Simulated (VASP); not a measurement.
A convergence study with VASP on Ge (diamond): one setting is varied, all else stays as given below, so the limit is that of these other settings.

```
Ge
1.0
    0.00000     2.82900     2.82900
    2.82900     0.00000     2.82900
    2.82900     2.82900     0.00000
Ge
2
Direct
  0.00000   0.00000   0.00000
  0.25000   0.25000   0.25000
```

The numbers are results of PBE GGA, VASP's PBE PAW potentials (set 64) (plane waves; VASP), not measurements. The tightest run used: 550 eV cut-off, 17×17×17 Γ-centred mesh, tetrahedra with Blöchl corrections, potentials Ge_d.

Gaps are read on the run's mesh, which can miss a band edge.

```csv
setting,E (eV/atom),pressure (GPa),gap on the mesh (eV),irreducible k-points
3×3×3 mesh,-4.1188,4.39,0.046,4
4×4×4 mesh,-4.3745,3.63,0.039,8
5×5×5 mesh,-4.4537,3.47,0.036,10
6×6×6 mesh,-4.4825,3.47,0.035,16
7×7×7 mesh,-4.4942,3.50,0.034,20
```

**Question.** These are the cheaper rows. Estimate the results at 17×17×17 mesh, and how far the last row shown lies from them.

**Answer.** 
```
quantity              tightest run  last row shown is off by
--------------------  ------------  ------------------------
E (eV/atom)                -4.5051                    0.0109
pressure (GPa)                3.63                     -0.14
gap on the mesh (eV)         0.034                     0.000
```

The compound is Ge in the diamond structure. The cell was not relaxed at this level.
